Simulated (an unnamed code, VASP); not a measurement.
# Cross-check of CsPbCl3 between VASP and the unnamed code, part 2 of 2

Aim: how closely do two programs agree when they are given the same cell, functional and k mesh? The cell is generated by rule, not measured, and may not be a known phase. The cell is taken from a series of runs on this material, whose earlier steps may have relaxed, scaled, displaced or heated it; both programs get it as it stands.

VASP 6.6.1 and the unnamed code.

So far: Starting point; the unnamed code: relaxation of cell and atoms, LDA.

### Step 3. VASP: relaxation of cell and atoms, LDA

Level of this step: LDA; plane waves and PAW (Cs_sv, Pb_d, Cl); invented cell (VASP).

The same cell, functional (in two slightly different forms) and mesh now go to VASP, with its own data sets.

Lines of VASP's logs that name or quote its potential files are left out.

INCAR

```
SYSTEM = CsPbCl3
PREC = Accurate
ENCUT = 500
EDIFF = 1E-07
NELM = 120
ISMEAR = 0
SIGMA = 0.01
LREAL = .FALSE.
ALGO = Normal
GGA = CA
NBANDS = 54
LORBIT = 11
LWAVE = .FALSE.
LCHARG = .FALSE.
ISIF = 3
IBRION = 2
NSW = 80
EDIFFG = -0.005
LASPH = .TRUE.
GGA_COMPAT = .FALSE.
NELMIN = 4
EFERMI = MIDGAP
KPAR = 2
```

POSCAR

```
CsPbCl3
1.0
   -3.7979190000      5.4200740000      3.9675870000
    3.7979190000     -5.4200740000      3.9675870000
    3.7979190000      5.4200740000     -3.9675870000
Cs Pb Cl
2 2 6
Direct
    0.7398167324      0.9898167324      0.7500000000
    0.2601832676      0.0101832676      0.2500000000
    0.0000000000      0.5000000000      0.5000000000
    0.5000000000      0.5000000000      0.0000000000
    0.8382628409      0.5882628409      0.2500000000
    0.1617371591      0.4117371591      0.7500000000
    0.3000065421      0.5000000028      0.3000066709
    0.6999933319      0.5000000028      0.6999934607
    0.6999933319      0.9999998712      0.1999933291
    0.3000065758      0.0000001288      0.8000065787
```

KPOINTS

```
Automatic mesh
0
Gamma
8 8 8
0 0 0
```

PAW data sets: Cs_sv, Pb_d and Cl (LDA family, release 64).

The run is started by

```
$ mpirun -np 2 vasp_std
```

Numbers of over 12 decimals in the logs are rounded to 6 here.

What it wrote:

```text
[banner, memory and clock lines left out]
running    2 mpi-ranks, on    1 nodes
 distrk:  each k-point on    1 cores,    2 groups
 distr:  one band on    1 cores,    1 groups

 POSCAR found type information on POSCAR CsPbCl
 POSCAR found :  3 types and      10 ions
 LDA part: xc-table for (Slater(with rela. corr.)+CA(PZ))
 , standard interpolation
 POSCAR, INCAR and KPOINTS ok, starting setup
 FFT: planning ... GRIDC
 FFT: planning ... GRID_SOFT
 FFT: planning ... GRID
 WAVECAR not read
 entering main loop
       N       E                     dE             d eps       ncg     rms          rms(c)
DAV:   1     0.863275440478E+03    0.86328E+03   -0.37741E+04 10332   0.146E+03
DAV:   2     0.911237726824E+02   -0.77215E+03   -0.73987E+03 12058   0.354E+02
DAV:   3    -0.349563481406E+02   -0.12608E+03   -0.12452E+03 13302   0.164E+02
DAV:   4    -0.404437862739E+02   -0.54874E+01   -0.54687E+01 13178   0.407E+01
DAV:   5    -0.406801228978E+02   -0.23634E+00   -0.23621E+00 13816   0.782E+00    0.777E+00
DAV:   6    -0.391860523171E+02    0.14941E+01   -0.28695E+00 15006   0.143E+01    0.508E+00
DAV:   7    -0.390873039091E+02    0.98748E-01   -0.11477E+00 15900   0.507E+00    0.239E+00
DAV:   8    -0.390821907743E+02    0.51131E-02   -0.18447E-01 16074   0.249E+00    0.419E-01
DAV:   9    -0.390756169028E+02    0.65739E-02   -0.27332E-02 16690   0.114E+00    0.139E-01
DAV:  10    -0.390759658315E+02   -0.34893E-03   -0.27761E-03 12352   0.212E-01    0.618E-02
DAV:  11    -0.390760316710E+02   -0.65839E-04   -0.21491E-04 16066   0.895E-02    0.182E-02
DAV:  12    -0.390760324204E+02   -0.74939E-06   -0.73171E-06 15292   0.218E-02    0.600E-03
DAV:  13    -0.390760326933E+02   -0.27289E-06   -0.35693E-06 15852   0.109E-02    0.221E-03
DAV:  14    -0.390760326790E+02    0.14304E-07   -0.37540E-07 11712   0.348E-03
   1 F= -.39076033E+02 E0= -.39076033E+02  d E =-.390760E+02
 curvature:   0.00 expect dE= 0.000E+00 dE for cont linesearch  0.000E+00
 trial: gam= 0.00000 g(F)=  0.212E-05 g(S)=  0.270E-04 ort = 0.000E+00 (trialstep = 0.100E+01)
 search vector abs. value=  0.291E-04
 bond charge predicted
       N       E                     dE             d eps       ncg     rms          rms(c)
DAV:   1    -0.390762705630E+02   -0.23787E-03   -0.65678E-03 14298   0.597E-01    0.855E-02
DAV:   2    -0.390760853445E+02    0.18522E-03   -0.44697E-04 14308   0.150E-01    0.285E-02
DAV:   3    -0.390760547760E+02    0.30569E-04   -0.10447E-04 14056   0.755E-02    0.130E-02
DAV:   4    -0.390760533611E+02    0.14149E-05   -0.59335E-06 16332   0.151E-02    0.571E-03
DAV:   5    -0.390760530962E+02    0.26483E-06   -0.74642E-07 13176   0.536E-03    0.181E-03
DAV:   6    -0.390760530851E+02    0.11161E-07   -0.75143E-08  6834   0.193E-03
   2 F= -.39076053E+02 E0= -.39076053E+02  d E =-.204061E-04
 trial-energy change:   -0.000020  1 .order   -0.000019   -0.000029   -0.000009
 step:   1.2667(harm=  1.4192)  dis= 0.00018  next Energy=   -39.076054 (dE=-0.216E-04)
 reached required accuracy - stopping structural energy minimisation
```

From OUTCAR (step 3):

```text
ion  position               nearest neighbor table
   1  0.740  0.990  0.750-
   2  0.260  0.010  0.250-
   3  0.000  0.500  0.500-   5 2.80   6 2.80   7 2.80  10 2.80   9 2.80   8 2.80
   4  0.500  0.500  0.000-   5 2.80   6 2.80  10 2.80   8 2.80   9 2.80   7 2.80
   5  0.838  0.588  0.250-   3 2.80   4 2.80
   6  0.162  0.412  0.750-   3 2.80   4 2.80
   7  0.300  0.500  0.300-   3 2.80   4 2.80
   8  0.700  0.500  0.700-   4 2.80   3 2.80
   9  0.700  1.000  0.200-   4 2.80   3 2.80
  10  0.300  0.000  0.800-   4 2.80   3 2.80

  LATTYP: Found a body centered orthorhombic cell.
 ALAT       =     7.5958380000
 B/A-ratio  =     1.0446739385
 C/A-ratio  =     1.4271167974

 Subroutine GETGRP returns: Found  8 space group operations
 (whereof  4 operations were pure point group operations)

The static configuration has the point symmetry C_2h.
 The point group associated with its full space group is D_2h.

 Found     95 irreducible k-points:

   k-points           NKPTS =     95   k-points in BZ     NKDIM =     95   number of bands    NBANDS=     54

   dimension x,y,z NGX =    56 NGY =   56 NGZ =   56
   dimension x,y,z NGXF=   112 NGYF=  112 NGZF=  112

   ENCUT  =  500.0 eV  36.75 Ry    6.06 a.u.  14.07 14.07 14.07*2*pi/ulx,y,z

   NELECT =      88.0000    total number of electrons

 k-points in reciprocal lattice and weights: Automatic mesh
   0.00000000  0.00000000  0.00000000       0.002
   0.12500000  0.00000000  0.00000000       0.008
   0.25000000  0.00000000  0.00000000       0.008
   0.37500000 -0.00000000  0.00000000       0.008
   0.50000000  0.00000000  0.00000000       0.004
   0.00000000  0.12500000 -0.00000000       0.008
   0.12500000  0.12500000  0.00000000       0.016
   0.25000000  0.12500000  0.00000000       0.016
   0.37500000  0.12500000  0.00000000       0.016
[...]
-0.37500000 -0.37500000  0.37500000       0.004
   0.50000000  0.50000000  0.50000000       0.002

 average (electrostatic) potential at core
       1 -47.3510       2 -47.3510       3 -95.0752       4 -95.0753       5 -97.0988
       6 -97.0988       7 -97.1370       8 -97.1370       9 -97.1370      10 -97.1370

 E-fermi :   2.8010

 k-point     1 :       0.0000    0.0000    0.0000
  band No.  band energies     occupation
    ...
     40      -0.4517      2.00000
     41      -0.4272      2.00000
     42      -0.3241      2.00000
     43      -0.2740      2.00000
     44       1.8298      2.00000
     45       3.7721      0.00000
     46       3.9121      0.00000
     47       3.9416      0.00000
     48       5.3995      0.00000
     49       6.3259      0.00000
    ...

 k-point     2 :       0.1250    0.0000    0.0000
  band No.  band energies     occupation
    ...
     40      -0.4437      2.00000
     41      -0.4283      2.00000
     42      -0.3309      2.00000
     43      -0.2358      2.00000
     44       1.5872      2.00000
     45       3.9051      0.00000
     46       4.0659      0.00000
     47       4.1569      0.00000
     48       5.5217      0.00000
     49       6.3750      0.00000
    ...

 k-point     3 :       0.2500    0.0000    0.0000
  band No.  band energies     occupation
    ...
     40      -0.4549      2.00000
     41      -0.4289      2.00000
     42      -0.3446      2.00000
     43      -0.1898      2.00000
     44       1.0606      2.00000
     45       4.2738      0.00000
     46       4.4345      0.00000
     47       4.6807      0.00000
     48       5.8295      0.00000
     49       6.4759      0.00000
    ...

  Total       -0.0118688      0.0004427      0.0228453      0.0000000     -0.0000000      0.0000000
  in kB       -0.0581758      0.0021698      0.1119776      0.0000000     -0.0000000      0.0000000
  external PRESSURE =       0.0186572 kB  Pullay stress =       0.0000000 kB

  energy-cutoff  :      500.00
  volume of cell :      326.87
      direct lattice vectors                 reciprocal lattice vectors
    -3.798251446  5.420833115  3.968860243     0.000000000  0.092236745  0.125980752
     3.798251446 -5.420833115  3.968860243     0.131639521  0.000000000  0.125980752
     3.798251446  5.420833115 -3.968860243     0.131639521  0.092236745  0.000000000

 POSITION                                       TOTAL-FORCE (eV/Angst)
 -----------------------------------------------------------------------------------
      3.79825      2.71042      3.88811         0.000000     -0.000000      0.001736
      0.00000      2.71042      0.08075        -0.000000      0.000000     -0.001736
      3.79825      0.00000      0.00000         0.000000     -0.000000     -0.000000
      0.00000      0.00000      3.96886         0.000000     -0.000000     -0.000000
     -0.00000      2.71042      4.66940        -0.000000      0.000000     -0.001433
      3.79825      2.71042     -0.70054         0.000000     -0.000000      0.001433
      1.89913      0.54201      1.98443        -0.000000     -0.003133     -0.000000
      1.89913      4.87882      1.98443         0.000000      0.003133      0.000000
      1.89913     -0.54201      5.95329         0.000000      0.003133      0.000000
      1.89913      5.96285     -1.98443         0.000000     -0.003133     -0.000000
 -----------------------------------------------------------------------------------
    total drift:                               -0.000747      0.001065      0.000750

  FREE ENERGIE OF THE ION-ELECTRON SYSTEM (eV)
  ---------------------------------------------------
  free  energy   TOTEN  =       -39.0760530851 eV

  energy  without entropy=      -39.0760530851  energy(sigma->0) =      -39.07605309

 reached required accuracy - stopping structural energy minimisation

 total charge
# of ion       s       p       d       tot
------------------------------------------
    1        1.828   4.687   0.029   6.543
    2        1.828   4.687   0.029   6.543
    3        1.514   0.464   9.857  11.835
    4        1.514   0.464   9.857  11.835
    5        1.597   3.503   0.000   5.100
    6        1.597   3.503   0.000   5.100
    7        1.597   3.504   0.000   5.101
    8        1.597   3.504   0.000   5.101
    9        1.597   3.504   0.000   5.101
   10        1.597   3.504   0.000   5.101
--------------------------------------------------
tot         16.269  31.322  19.770  67.361

[... 3 further parts left out ...]
```

CONTCAR:

```
CsPbCl3
   1.00000000000000
    -3.7982514456800152    5.4208331148873841    3.9688602434728453
     3.7982514456800152   -5.4208331148873841    3.9688602434728453
     3.7982514456800152    5.4208331148873841   -3.9688602434728453
  Cs              Pb              Cl
     2     2     6
Direct
     0.7398272597825922    0.9898272597825922    0.7500000000000000
     0.2601727402174078    0.0101727402174078    0.2500000000000000
     0.0000000000000000    0.5000000000000000    0.5000000000000000
     0.5000000000000000    0.5000000000000000    0.0000000000000000
     0.8382543773670368    0.5882543773670368    0.2500000000000000
     0.1617456226329632    0.4117456226329632    0.7500000000000000
     0.2999935495564048    0.5000000028000002    0.2999936783564013
     0.7000063244435990    0.5000000028000002    0.7000064532435955
     0.7000063244435990    0.9999998712000036    0.2000063216435987
     0.2999935832564023    0.0000001288000036    0.7999935861564043
```

### Step 4. Comparison

Known differences besides the potentials themselves: the two LDA forms differ slightly; fixed occupations in the unnamed code, narrow Gaussian smearing in VASP; the cutoff is 420 eV in the unnamed code and 500 eV in VASP; VASP's log shows a relativistic correction to its local exchange, the unnamed code's none; the unnamed code adds a Pulay correction to the stress that steers its cell, VASP none. Total energies have different zeros and are not compared.

Compared:

```
                                         quantity  unnamed   VASP  difference
                                      volume (Å³)  326.69  326.87     -0.05 %
edge a after relaxation, in the typed setting (Å)   7.716   7.718     -0.02 %
```

### Step 5. Outcome

```
difference in volume (relaxation of cell and atoms, LDA) : -0.055 %
```

In words: The difference in volume is -0.055 % (relaxation of cell and atoms, LDA), within the 1.2 % picked in this series as the mark of a large difference, as far as the stopping tolerances let one tell. How closely two codes agree says nothing of how well the functional describes the real material.

[Lines on the potential files, build, host, timing and source positions are cut from VASP's logs without a mark.]

[Logs are printed without paths, hosts, clocks, repeated set-up lines and the standing remarks that a program may print on its own settings, such as how far it seeks lower states.]

[Hosts, paths, dates, database ids (printed as entryN), source tags and the programs' standing remarks are cut or masked in the printed files.]

[VASP runs that did not converge can be left out without a line of their own.]
